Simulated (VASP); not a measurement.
Method: PBEsol GGA, VASP's PBE PAW potentials (set 64) (plane waves; VASP). For the first row: Settings: 520 eV cut-off, 6×6×3 Γ-centred mesh, Gaussian smearing of 0.050 eV, potentials Ag I.

```tsv
system	energy (eV/atom)
AgI (wurtzite)	-2.7269
Ag atom	-0.2313
I atom	-0.1704
```

Atoms are spin-polarised in a large box without symmetry, with the spin fixed by Hund's rule, and may not be in the lowest state of each functional; no zero-point energy is added.  Spin-orbit coupling is left out, which shifts such energies by up to tenths of an eV for the heavy elements here.

**Question.** What is the cohesive energy per atom of AgI?

**Answer.** The references average (2×(-0.2313) + 2×(-0.1704))/4 = -0.2009 eV, so the cohesive energy is -0.2009 − (-2.7269) = 2.526 eV/atom. Measured: an atomisation enthalpy of 2.350 eV/atom at 298 K (as given by CRC Handbook of Chemistry and Physics, Standard Thermodynamic Properties of Chemical Substances). The static-lattice value to compare with is only slightly higher: subtract the gas atoms' H298-H0 (0.064) and add the solid's thermal (0.067) and zero-point (0.011) energy from a Debye model with theta = 112 K fitted to S(298) = 115.5 J/(mol K). The measured value refers to atoms in their spin-orbit ground levels.
